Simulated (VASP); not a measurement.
Calculation: r2SCAN meta-GGA with spin-orbit coupling, VASP's PBE PAW potentials (set 64) (plane waves; VASP).

A VASP calculation is set up with these files.

### INCAR
```
PREC=Accurate
LASPH=.True.
LWAVE=.False.
ENCUT=520
LREAL=.False.   # projection in real space or not
SYSTEM=ZrO2
LSORBIT=.True.
EDIFF=1E-6
NELM=100   # most electronic steps
METAGGA=R2SCAN
LCHARG=.False.
MAGMOM=0 0 0 0 0 0 0 0 0
SIGMA=0.05   # width (eV)
LMAXMIX=4   # l cut-off of mixed one-centre charges
ALGO=Normal   # blocked Davidson
ISMEAR=0
LMIXTAU=.True.
GGA_COMPAT=.False.
```

**KPOINTS**
```
Automatic mesh
0
Gamma
  7 7 7
0 0 0
```

POSCAR:
```
ZrO2
1
    0.0000000000     2.5459917047     2.5459917047
    2.5459917047     0.0000000000     2.5459917047
    2.5459917047     2.5459917047    -0.0000000000
Zr O
1 2
Direct
  0.0000000000   0.0000000000   0.0000000000
  0.2500000000   0.2500000000   0.2500000000
  0.7500000000   0.7500000000   0.7500000000
```

**KPOINTS_OPT**
```
k-points along high-symmetry lines
8
Line-mode
Reciprocal
  0.000000   0.000000   0.000000 ! GAMMA
  0.500000   0.000000   0.500000 ! X

  0.500000   0.000000   0.500000 ! X
  0.625000   0.250000   0.625000 ! U

  0.375000   0.375000   0.750000 ! K
  0.000000   0.000000   0.000000 ! GAMMA

  0.000000   0.000000   0.000000 ! GAMMA
  0.500000   0.500000   0.500000 ! L

  0.500000   0.500000   0.500000 ! L
  0.500000   0.250000   0.750000 ! W

  0.500000   0.250000   0.750000 ! W
  0.500000   0.000000   0.500000 ! X
```

POTCAR, in this order: Zr_sv O (PBE.64 set). Program: vasp_ncl.

Q: What does the run give for the energy per atom (σ→0), band gap (over mesh and band path)?

A: 
```yaml
energy per atom (σ→0): -15.306 eV/atom
band gap (over mesh and band path): 3.87 eV
```

**OSZICAR**
```
...
DAV:  22    -0.459194140555E+02    0.24523E-03   -0.94530E-04  1848   0.254E-01    0.880E-02
DAV:  23    -0.459193794898E+02    0.34566E-04   -0.11884E-04  1608   0.961E-02    0.432E-02
DAV:  24    -0.459193733411E+02    0.61487E-05   -0.36364E-05  1704   0.515E-02    0.165E-02
DAV:  25    -0.459193725717E+02    0.76937E-06   -0.97404E-06  1520   0.275E-02
   1 F= -.45919373E+02 E0= -.45919373E+02  d E =-.155306E-25  mag=     0.0000    -0.0000    -0.0000
       N       E                     dE             ncg
       N       E                     dE             ncg
       N       E                     dE             ncg
```

The structure comes from a computed database's ZrO2 entry (Fm-3m); how it stands against other phases isn't given here. It was relaxed first.
